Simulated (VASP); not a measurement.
OSZICAR of a VASP run on Cd31Te31:

**OSZICAR**
```
       N       E                     dE             d eps       ncg     rms          rms(c)
DAV:   1    -0.141839111492E+03   -0.14184E+03   -0.33651E-05  1472   0.117E-02    0.940E-03
RMM:   2    -0.141839109348E+03    0.21432E-05   -0.65916E-06  1196   0.483E-03    0.440E-03
RMM:   3    -0.141839108851E+03    0.49739E-06   -0.19998E-06  1003   0.197E-03    0.274E-03
RMM:   4    -0.141839108824E+03    0.26594E-07   -0.36915E-07   853   0.885E-04
   1 F= -.14183911E+03 E0= -.14182328E+03  d E =-.316510E-01  mag=     3.0000
```

Question: Which electronic solver shows in the log?

Answer: It is blocked Davidson (ALGO = Normal, or the opening steps of other solvers) and then RMM-DIIS (ALGO = Fast or VeryFast). The INCAR had ALGO = Fast.

Question: How was spin treated?

Answer: Collinear spin (ISPIN = 2): the summary line carries one mag value, 3.00 μB in the cell.

Question: Can the final energy be trusted as converged?

Answer: The run converged. It stopped with EDIFF = 1E-6, NELM = 100 (PBE GGA, plane waves, VASP's PBE PAW potentials (set 64)). This is a single-point run: the atoms were held fixed, so its convergence is that of the electrons and says nothing about whether the geometry is relaxed. The cell is charged, with a uniform compensating background.  The supercell is sampled at Γ alone, which is coarse: total energies, pressure and levels can be off, energies of defects by several tenths of an eV.

The cell is a supercell with a defect, built from CdTe (zinc blende): vac_Cd-vac_Te, charge -1. The total moment is imposed (NUPDOWN), so this need not be the lowest spin state.
